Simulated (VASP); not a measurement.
Consider the following.

```xyz
4
Lattice="3.4669 0.0000 0.0000 -1.7334 3.0024 0.0000 0.0000 0.0000 6.3874" Properties=species:S:1:pos:R:3 pbc="T T T"
Pb     0.0000     0.0000     0.0000
Pb     0.0000     0.0000     3.1937
O      0.0000     2.0016     1.5969
O      1.7334     1.0008     4.7906
```

The numbers are results of PBEsol GGA, VASP's PBE PAW potentials (set 64) (plane waves; VASP 6.6.1), not measurements. Settings: 620 eV cut-off, 10×10×5 Γ-centred mesh, first-order Methfessel-Paxton smearing of 0.10 eV, potentials Pb_d O.

Energy and stress use the plane-wave basis of the starting cell. That cell is already compressed: its calculated pressure is 5.1 GPa.

Task: The ions, cell shape and volume at an external pressure of 10.0 GPa are relaxed. Which structure does the run end with?

Result: 
```xyz
4
Lattice="3.3999 0.0000 0.0000 -1.7000 2.9444 0.0000 0.0000 0.0000 6.3740" Properties=species:S:1:pos:R:3 pbc="T T T"
Pb     0.0000     0.0000     0.0000
Pb     0.0000     0.0000     3.1870
O      0.0000     1.9630     1.5935
O      1.7000     0.9815     4.7805
```
Space group P6_3/mmc (194), at a tolerance of 0.03 Å.

Task: How do energy and volume change from the first to the last step?

Result: The energy (σ→0) changes by +31.5 meV/atom and the volume by -4.0 %, in 6 ionic steps.

The structure was generated: PbO was put into the NiAs type type (P6_3/mmc), which need not be its known phase. This run relaxes it under an external pressure of 10 GPa. Symmetry was kept, so distortions that lower it aren't found.
